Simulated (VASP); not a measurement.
VASP runs on BN (zinc blende) share one base input (PBE GGA, plane waves, VASP's PBE PAW potentials (set 64)) and change the settings named in each case.

File KPOINTS:
```
Automatic mesh
0
gamma
  11 11 11
```

File POSCAR:
```
BN
1
    0.0000000000     1.8075000000     1.8075000000
    1.8075000000     0.0000000000     1.8075000000
    1.8075000000     1.8075000000     0.0000000000
B N
1 1
Direct
  0.0000000000   0.0000000000   0.0000000000
  0.2500000000   0.2500000000   0.2500000000
```

INCAR:
```
LASPH = T   # aspherical one-centre terms
SYSTEM = BN
LREAL = F   # projection in real space or not
PREC = Accurate
ISIF = 2
SIGMA = 0.05
GGA = PE   # PBE
NELM = 100
ALGO = Normal   # blocked Davidson
LWAVE = F
ENCUT = 520   # plane-wave cut-off (eV)
LCHARG = F
EDIFF = 1E-6   # SCF stop (eV)
ISMEAR = 0   # Gaussian
```

POTCAR, in this order: B N (PBE.64 set). Program: vasp_std.

| change | E(σ→0) (eV/atom) | −TS (eV) |
|---|---|---|
| base run | -8.7249 | 0.0000 |
| NELECT = 7.5 | -10.2550 | -0.0010 |
| NELECT = 7.9 | [?] | -0.0007 |
| NELECT = 7.98 | -8.7973 | -0.0006 |
| NELECT = 8.02 | -8.6030 | -0.0002 |
| NELECT = 8.1 | [?] | -0.0004 |
| NELECT = 8.5 | -5.2799 | -0.0002 |

Complete the blanks.

- NELECT = 7.9, E(σ→0) (eV/atom): -9.0712
- NELECT = 8.1, E(σ→0) (eV/atom): -8.0913

Charged cells carry a uniform compensating background. Their energies depend on the arbitrary zero of the average potential, so the fall in energy on removing electrons doesn't mean that the crystal prefers to lose them.

Left out are runs that ran out of time, are held back, or changed the cell or the kind of run, fixed moments of cells without a moment, rows past the twelfth, gaps on odd meshes, pressures of charged cells and columns that move by less than the noise.

The compound is BN in the zinc blende structure. The cell was not relaxed at this level.
